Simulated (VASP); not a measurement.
# ZrCu (Pm-3m) in VASP: a series of runs, part 2 of 2

VASP 6.6.1. The steps go on from the part before.

### 3 Single point, PBEsol (16.43 Å³/atom)

This run uses another cell than the first one, of 16.43 Å³/atom.

File INCAR:

```
ALGO = Normal
EDIFF = 1E-6
ENCUT = 520
GGA = PS
ISIF = 2
ISMEAR = 0
LASPH = T
LCHARG = F
LREAL = F
LWAVE = F
NBANDS = 18
NELM = 80
PREC = Accurate
SIGMA = 0.05
```

File KPOINTS:

```
k-points
0
Gamma
  10 10 10
```

File POSCAR:

```
ZrCu
1.0
    3.2028000588      0.0000000000      0.0000000000
    0.0000000000      3.2028000588      0.0000000000
    0.0000000000      0.0000000000      3.2028000588
Zr Cu
1 1
Direct
    0.0000000000      0.0000000000      0.0000000000
    0.5000000000      0.5000000000      0.5000000000
```

Potentials or basis: VASP PAW PBE potentials, release 64 (Zr_sv, Cu).

On the command line:

```bash
> cat potpaw_PBE.64/Zr_sv/POTCAR potpaw_PBE.64/Cu/POTCAR > POTCAR
> mpirun -np 1 vasp_std > vasp.out
```

OUTCAR:

```text
EDIFF = 1E-6
   ENCUT = 520
   GGA = PS
   ISIF = 2
   ISMEAR = 0
   LASPH = T
   LREAL = F
   NELM = 80
   PREC = Accurate

 ion  position               nearest neighbor table
   1  0.000  0.000  0.000-   2 2.77   2 2.77   2 2.77   2 2.77   2 2.77   2 2.77   2 2.77   2 2.77

   2  0.500  0.500  0.500-   1 2.77   1 2.77   1 2.77   1 2.77   1 2.77   1 2.77   1 2.77   1 2.77

  LATTYP: Found a simple cubic cell.
 ALAT       =     3.2028000588

  Lattice vectors:

 A1 = (   3.2028000588,   0.0000000000,   0.0000000000)
 A2 = (   0.0000000000,   3.2028000588,   0.0000000000)
 A3 = (   0.0000000000,   0.0000000000,   3.2028000588)

Analysis of symmetry for initial positions (statically):
=====================================================================
 Subroutine PRICEL returns:
 Original cell was already a primitive cell.

 Routine SETGRP: Setting up the symmetry group for a
 simple cubic supercell.

 Subroutine GETGRP returns: Found 48 space group operations
 (whereof 48 operations were pure point group operations)
 out of a pool of 48 trial point group operations.

The static configuration has the point symmetry O_h .

Analysis of symmetry for dynamics (positions and initial velocities):
=====================================================================
 Subroutine PRICEL returns:
 Original cell was already a primitive cell.

 Routine SETGRP: Setting up the symmetry group for a
 simple cubic supercell.

 Subroutine GETGRP returns: Found 48 space group operations
 (whereof 48 operations were pure point group operations)
 out of a pool of 48 trial point group operations.

The dynamic configuration has the point symmetry O_h .

 Subroutine INISYM returns: Found 48 space group operations
 (whereof 48 operations are pure point group operations),
 and found     1 'primitive' translations

----------------------------------------------------------------------------------------

                                     Primitive cell

  volume of cell :      32.8541

  direct lattice vectors                    reciprocal lattice vectors
     3.202800059  0.000000000  0.000000000     0.312226796  0.000000000  0.000000000
     0.000000000  3.202800059  0.000000000     0.000000000  0.312226796  0.000000000
     0.000000000  0.000000000  3.202800059     0.000000000  0.000000000  0.312226796

  length of vectors
     3.202800059  3.202800059  3.202800059     0.312226796  0.312226796  0.312226796

  position of ions in fractional coordinates (direct lattice)
     0.000000000  0.000000000  0.000000000
     0.500000000  0.500000000  0.500000000

  ion indices of the primitive-cell ions
   primitive index   ion index
                 1           1
                 2           2

----------------------------------------------------------------------------------------

 KPOINTS: k-points

Automatic generation of k-mesh.
 Grid dimensions read from file:
 generate k-points for:   10   10   10

 Generating k-lattice:

  Cartesian coordinates                     Fractional coordinates (reciprocal lattice)
     0.031222680  0.000000000  0.000000000     0.100000000  0.000000000  0.000000000
     0.000000000  0.031222680  0.000000000     0.000000000  0.100000000  0.000000000
     0.000000000  0.000000000  0.031222680     0.000000000  0.000000000  0.100000000

  Length of vectors
     0.031222680  0.031222680  0.031222680

  Shift w.r.t. Gamma in fractional coordinates (k-lattice)
     0.000000000  0.000000000  0.000000000

 Subroutine IBZKPT returns following result:
 ===========================================

 Found     56 irreducible k-points:

 Following reciprocal coordinates:
            Coordinates               Weight
  0.000000  0.000000  0.000000      1.000000
  0.100000  0.000000  0.000000      6.000000
  0.200000  0.000000  0.000000      6.000000
  0.300000  0.000000  0.000000      6.000000
  0.400000  0.000000  0.000000      6.000000
  0.500000  0.000000  0.000000      3.000000
[... 16 lines left out ...]
  0.200000  0.100000  0.100000     24.000000
  0.300000  0.100000  0.100000     24.000000
 [... further k-points ...]
   k-points           NKPTS =     56   k-points in BZ     NKDIM =     56   number of bands    NBANDS=     18
   number of dos      NEDOS =    301   number of ions     NIONS =      2
   total plane-waves  NPLWV =  13824
   dimension x,y,z NGX =    24 NGY =   24 NGZ =   24
   dimension x,y,z NGXF=    48 NGYF=   48 NGZF=   48
   ions per type =               1   1
   NGX,Y,Z   is equivalent  to a cutoff of  12.46, 12.46, 12.46 a.u.
   NGXF,Y,Z  is equivalent  to a cutoff of  24.92, 24.92, 24.92 a.u.
 SYSTEM =  unknown system
   PREC   = accura    normal or accurate (medium, high low for compatibility)
   ISTART =      0    job   : 0-new  1-cont  2-samecut
   ICHARG =      2    charge: 1-file 2-atom 10-const
   ISPIN  =      1    spin polarized calculation?
   LNONCOLLINEAR =      F non collinear calculations
   LSORBIT =      F    spin-orbit coupling
   LASPH  =      T    aspherical Exc in radial PAW
   ENCUT  =  520.0 eV  38.22 Ry    6.18 a.u.   5.96  5.96  5.96*2*pi/ulx,y,z
   NELM   =     80;   NELMIN=  2; NELMDL= -5     # of ELM steps
   EDIFF  = 0.1E-05   stopping-criterion for ELM
   LREAL  =      F    real-space projection
   EDIFFG = 0.1E-04   stopping-criterion for IOM
   NSW    =      0    number of steps for IOM
   IBRION =     -1    ionic relax: 0-MD 1-quasi-New 2-CG
   NFREE  =      0    steps in history (QN), initial steepest desc. (CG)
   ISIF   =      2    stress and relaxation
   ISYM   =      2    0-nonsym 1-usesym 2-fastsym
   POTIM  = 0.5000    time-step for ionic-motion
   TEBEG  =    0.0;   TEEND  =   0.0 temperature during run
   PSTRESS=    0.0 pullay stress
   NELECT =      23.0000    total number of electrons
   NUPDOWN=      -1.0000    fix difference up-down
   EMIN   =  10.00;   EMAX   =-10.00  energy-range for DOS
   EFERMI =   0.00;   METHOD = LEGACY
   ISMEAR =     0;   SIGMA  =   0.05  broadening in eV -4-tet -1-fermi 0-gaus
   EFERMI_NEDOS =   21; number of points for ismear=-14 and -15
   IALGO  =     38    algorithm
   IMIX   =      4    mixing-type and parameters
     AMIX     =   0.40;   BMIX     =  1.00
     AMIX_MAG =   1.60;   BMIX_MAG =  1.00
  volume/ion in A,a.u.               =      16.43       110.86
  Fermi-wavevector in a.u.,A,eV,Ry     =   1.453631  2.746965 28.749711  2.113044
  Thomas-Fermi vector in A             =   2.570875
   LORBIT       =      0    0 simple, 1 ext, 2 COOP (PROOUT), +10 PAW based schemes
   GGA     = PS    functional components
   LHFCALC =     F    Hartree Fock is set to
   AEXX    =    0.0000 exact exchange contribution
   IVDW    =     0    specifies the selected vdW correction
   LEPSILON=     F    determine dielectric tensor
   LRPA    =     F    only Hartree local field effects (RPA)
 non-spin polarized calculation
 Gauss-broadening in eV      SIGMA  =   0.05
  energy-cutoff  :      520.00
  volume of cell :       32.85
 maximum number of plane-waves:       912
 NGX is ok and might be reduce to    24
   NGX = 11   NGY = 11   NGZ = 11

 number of electron      23.0000021 magnetization

 Free energy of the ion-electron system (eV)
  ---------------------------------------------------
  ext. energy  EPLUGINS =         0.00000000
  ---------------------------------------------------
  free energy    TOTEN  =       -13.60727570 eV

  energy without entropy =      -13.60435661  energy(sigma->0) =      -13.60581616

 E-fermi :   9.1711     XC(G=0): -12.1330

 val. band max:        9.1551900526   @ k =   0.4000   0.2000   0.2000
 cond. band min:       9.1900977035   @ k =   0.4000   0.2000   0.0000
 fundamental gap:      0.0349076510
 Fermi energy:         9.1711110992

 k-point     1 :       0.0000    0.0000    0.0000
  band No.  band energies     occupation
      1     -39.4441      2.00000
      2     -17.2675      2.00000
      3     -17.2675      2.00000
      4     -17.2675      2.00000
      5       1.7376      2.00000
      6       4.8072      2.00000
[... 10 lines left out ...]
     17      16.2877      0.00000
     18      16.2877      0.00000
[... 463 lines left out ...]
 k-point    24 :       0.3000    0.1000    0.1000
  band No.  band energies     occupation
      1     -39.4016      2.00000
      2     -17.6342      2.00000
      3     -17.2873      2.00000
      4     -17.2824      2.00000
      5       3.6053      2.00000
      6       5.3239      2.00000
[... 10 lines left out ...]
     17      19.0762      0.00000
     18      19.5305      0.00000

 [... further k-points ...]

------------------------ aborting loop because EDIFF is reached ----------------------------------------

  FORCE on cell =-STRESS in cart. coord.  units (eV):
  Direction    XX          YY          ZZ          XY          YZ          ZX
  --------------------------------------------------------------------------------------
  -------------------------------------------------------------------------------------
  Total        0.6312231      0.6312231      0.6312231      0.0000000      0.0000000     -0.0000000
  in kB       30.7825061     30.7825061     30.7825061      0.0000000      0.0000000     -0.0000000
  external PRESSURE =      30.7825061 kB  Pullay stress =       0.0000000 kB

 VOLUME and BASIS-vectors are now :
 -----------------------------------------------------------------------------
  energy-cutoff  :      520.00
  volume of cell :       32.85
      direct lattice vectors                 reciprocal lattice vectors
     3.202800059  0.000000000  0.000000000     0.312226796  0.000000000  0.000000000
     0.000000000  3.202800059  0.000000000     0.000000000  0.312226796  0.000000000
     0.000000000  0.000000000  3.202800059     0.000000000  0.000000000  0.312226796

 POSITION                                       TOTAL-FORCE (eV/Angst)
 -----------------------------------------------------------------------------------
      0.00000      0.00000      0.00000         0.000000      0.000000      0.000000
      1.60140      1.60140      1.60140         0.000000      0.000000      0.000000
 -----------------------------------------------------------------------------------
    total drift:                                0.000000      0.000000     -0.000000

  FREE ENERGIE OF THE ION-ELECTRON SYSTEM (eV)
  ---------------------------------------------------
  free  energy   TOTEN  =       -13.6072757040 eV

  energy  without entropy=      -13.6043566075  energy(sigma->0) =      -13.60581616
```

Run time: 21 s. Hardware: 1 thread of Oxide Virtual Turin-like, shared host; peak memory 0.13 GiB.

What came out:

| Item | Value |
| --- | --- |
| Free energy | -13.6073 eV |
| Pressure | 3.1 GPa |
| Band gap on the k mesh | zero (an odd number of electrons rules out a gap without spin polarisation) |

Levels at points of the mesh, in eV from the Fermi level:
| k point | band 10 | band 11 | band 12 | band 13 | band 14 | band 15 |
| --- | --- | --- | --- | --- | --- | --- |
| (0.00, 0.00, 0.00) | -3.17 | -0.12 | -0.12 | 4.21 | 4.21 | 4.21 |
| (0.50, 0.00, 0.00) | -3.03 | -1.97 | -0.72 | 1.05 | 1.05 | 4.06 |
| (0.50, 0.50, 0.00) | -2.16 | 0.51 | 0.69 | 0.69 | 2.93 | 2.93 |
| (0.50, 0.50, 0.50) | -2.61 | -2.61 | -2.61 | 2.75 | 5.70 | 5.70 |

Caveat: the cell stands under pressure; the PAW data sets were made with another functional, which shifts forces and pressure a little.

### 4 Single point, PBEsol (17.10 Å³/atom)

This run uses another cell than the first one, of 17.10 Å³/atom.

File INCAR:

```
PREC = Accurate ; ENCUT = 520
EDIFF = 1E-6 ; ISMEAR = 0
SIGMA = 0.05 ; LREAL = F
LASPH = T ; NELM = 80
ALGO = Normal ; ISIF = 2
LWAVE = F ; LCHARG = T
GGA = PS ; LELF = T
LVHAR = T ; NBANDS = 18
```

File KPOINTS:

```
Automatic mesh
0
Gamma
  10 10 10
```

File POSCAR:

```
ZrCu
1.0
    3.2457957941      0.0000000000      0.0000000000
    0.0000000000      3.2457957941      0.0000000000
    0.0000000000      0.0000000000      3.2457957941
Zr Cu
1 1
Direct
    0.0000000000      0.0000000000      0.0000000000
    0.5000000000      0.5000000000      0.5000000000
```

On the command line:

```bash
> cat potpaw_PBE.64/Zr_sv/POTCAR potpaw_PBE.64/Cu/POTCAR > POTCAR
> mpirun -np 1 vasp_std > vasp.out
```

Wall time 20 s (1 thread of Oxide Virtual Turin-like, shared host); peak memory 0.13 GiB.

The run converged. Its results:

| Quantity | Value |
| --- | --- |
| Free energy | -13.6104 eV |
| Pressure | -2.1 GPa |
| Band gap on the k mesh | zero (an odd number of electrons rules out a gap without spin polarisation) |

Levels at points of the mesh, in eV from the Fermi level:
| k point | band 9 | band 10 | band 11 | band 12 | band 13 | band 14 | band 15 | band 16 |
| --- | --- | --- | --- | --- | --- | --- | --- | --- |
| (0.00, 0.00, 0.00) | -3.06 | -3.06 | -0.11 | -0.11 | 4.01 | 4.01 | 4.01 | 6.90 |
| (0.50, 0.00, 0.00) | -3.11 | -2.93 | -1.97 | -0.66 | 1.03 | 1.03 | 3.88 | 5.73 |
| (0.50, 0.50, 0.00) | -2.63 | -2.10 | 0.46 | 0.62 | 0.62 | 2.80 | 2.80 | 5.26 |
| (0.50, 0.50, 0.50) | -2.61 | -2.46 | -2.46 | -2.46 | 2.62 | 5.41 | 5.41 | 7.12 |

Caveat: the PAW data sets were made with another functional, which shifts forces and pressure a little.

### 5 Summary

```tsv
cell	gap on the mesh (eV)	pressure (GPa)
a = 3.181 Å, 2 atoms	none	6.1
a = 3.203 Å, 2 atoms	none	3.1
a = 3.246 Å, 2 atoms	none	-2.1
```

Alike in all rows: task single point; level PBEsol; potentials or basis VASP PAW PBE potentials, release 64 (Zr_sv, Cu); no spin polarisation; k mesh 10 × 10 × 10; cutoff (eV) 520; smearing gaussian 0.05 eV.

Caveats: the PAW data sets were made with another functional, which shifts forces and pressure a little; the cell stands under pressure (at least some runs).

Total energies depend on the potentials used, so only differences within one code and one set of settings carry meaning.

The gap in the log of VASP goes by the Fermi energy; the results here count the filled bands.